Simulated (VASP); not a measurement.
All values below come from PBE GGA, VASP's PBE PAW potentials (set 64) (plane waves; VASP).

The input files of a VASP run:

POSCAR:
```
PdF2
1
    2.5063280000     0.0000000000     0.0000000000
   -1.2531650000     2.1705440000     0.0000000000
    0.0000000000     0.0000000000     9.7485950000
Pd F
2 4
Direct
  0.3333330000   0.6666670000   0.2500000000
  0.6666670000   0.3333330000   0.7500000000
  0.3333330000   0.6666670000   0.6275000000
  0.6666670000   0.3333330000   0.1275000000
  0.6666670000   0.3333330000   0.3725000000
  0.3333330000   0.6666670000   0.8725000000
```

### INCAR
```
PREC = Accurate
LASPH = .TRUE.   # aspherical one-centre terms
ISIF = 2
NELM = 100   # most electronic steps
LMAXMIX = 4   # l cut-off of mixed one-centre charges
SYSTEM = PdF2
LREAL = .FALSE.   # projection in real space or not
ALGO = Normal
LWAVE = .FALSE.
SIGMA = 0.136
GGA = PE   # PBE
ENCUT = 400
EDIFF = 1E-6   # SCF stop (eV)
ISMEAR = -1
LCHARG = .FALSE.
```

KPOINTS:
```
Automatic mesh
0
Gamma
10 10 3
0 0 0
```

POTCAR, in this order: Pd F (PBE.64 set). Program: vasp_std.

At this cut-off the stress carries a Pulay error, which pulls relaxed volumes low.

Q: What does the run give for the energy per atom (σ→0), pressure, largest force, band gap (on the k-mesh)?

A: 
- energy per atom (σ→0) = -1.257 eV/atom
- band gap (on the k-mesh) = none (metal, semimetal or under 0.01 eV)
- pressure = 174.22 GPa
- largest force = 11.272 eV/Å

File OSZICAR:
```
...
DAV:   9    -0.774146980414E+01   -0.13365E-02   -0.13485E-01  1708   0.286E+00    0.113E+00
DAV:  10    -0.773922871037E+01    0.22411E-02   -0.96540E-03  1672   0.110E+00    0.343E-01
DAV:  11    -0.773926328763E+01   -0.34577E-04   -0.17356E-03  1664   0.487E-01    0.303E-01
DAV:  12    -0.773918922563E+01    0.74062E-04   -0.19452E-04  1676   0.193E-01    0.679E-02
DAV:  13    -0.773918527660E+01    0.39490E-05   -0.87327E-05  1680   0.863E-02    0.293E-02
DAV:  14    -0.773918182989E+01    0.34467E-05   -0.44354E-06  1428   0.197E-02    0.188E-02
DAV:  15    -0.773918108148E+01    0.74842E-06   -0.15359E-06   784   0.126E-02
   1 F= -.77391811E+01 E0= -.75394794E+01  d E =-.399403E+00
```

The structure was generated: PdF2 was put into an ordered model structure, which need not be its known phase. The cell was not relaxed at this level and is strongly compressed. The run is not spin-polarised, though PdF2 is magnetic in its known rutile phase, so the energy and the missing gap belong to a non-magnetic state of this model cell.
